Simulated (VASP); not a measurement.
A run of VASP 6.6.1 is set up as follows.

INCAR

```
  PREC = Accurate
  ENCUT = 520
  EDIFF = 1E-6
  ISMEAR = -1
  SIGMA = 0.05
  LREAL = F
  LASPH = T
  NELM = 100
  ALGO = Normal
  ISIF = 2
  LWAVE = F
  LCHARG = F
  NBANDS = 34
```

Contents of KPOINTS:

```
Automatic mesh
0
Gamma
  3 4 3
```

The input POSCAR:

```
Sr2CdPt2
1.0
   -2.2797710000      2.8539500000      4.4596610000
    4.5920150000     -0.0058760000      0.0199110000
    2.2721230000      2.8603070000     -4.4675640000
Pt Cd Sr
2 1 2
Direct
    0.7331959206      0.4817143778      0.7277670040
    0.2637007140      0.4512123656      0.2425693016
    0.0064593167      0.9853591656      0.0100745841
    0.7276688390      0.2049642053      0.3158608102
    0.3017164772      0.7696823451      0.7394545107
```

Potentials or basis: VASP PAW LDA potentials, release 64 (Pt, Cd, Sr_sv).

Run with:

```console
$ cat potpaw_LDA.64/Pt/POTCAR potpaw_LDA.64/Cd/POTCAR potpaw_LDA.64/Sr_sv/POTCAR > POTCAR
$ mpirun -np 1 vasp_std > vasp.out
```

Problem. What does it give for the pressure?

Solution. 1.6 GPa.

Problem. What does it give for the band gap on the k mesh?

Solution. None (metal or under the smearing width).

Stress tensor (GPa, compression positive):
```
 3.10  2.06  0.45
 2.06  0.56 -0.43
 0.45 -0.43  1.09
```

Caveat: the k mesh is coarse (spacing up to 0.44 Å⁻¹), so the values aren't converged; forces of over 1 eV/Å show positions far from the minimum, so gaps and moduli don't describe the material at rest. Spin-orbit coupling is left out, which matters for the levels of Pt.

Run time: the LDA single point behind this (5 atoms in its input) needed 42 s of wall time on one MPI rank of Intel Xeon 6975P-C (Granite Rapids). The host was shared, so the time is rough.
